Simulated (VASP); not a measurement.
Given:

```
CELL_PARAMETERS angstrom
      3.87687     0.00000     0.00000
      0.00000     3.87687     0.00000
      0.00000     0.00000     3.87687
ATOMIC_POSITIONS crystal
  Tl 0.00000 0.00000 0.00000
  Cl 0.50000 0.50000 0.50000
```

Calculation: PBE GGA with D3 dispersion (Becke-Johnson damping), VASP's PBE PAW potentials (set 64) (plane waves; VASP). Numerical set-up: 520 eV cut-off, 7×7×7 Γ-centred mesh, Gaussian smearing of 0.050 eV, potentials Tl_d Cl.

Question: Give the stress tensor in GPa (positive for a compressed cell).

Answer: 
```
2.46  0.00  0.00
0.00  2.46  0.00
0.00  0.00  2.46
```
The pressure is its mean diagonal, 2.46 GPa.

The compound is TlCl in the CsCl type structure. This cell is one point of a volume scan, at 0.97 of the reference volume.
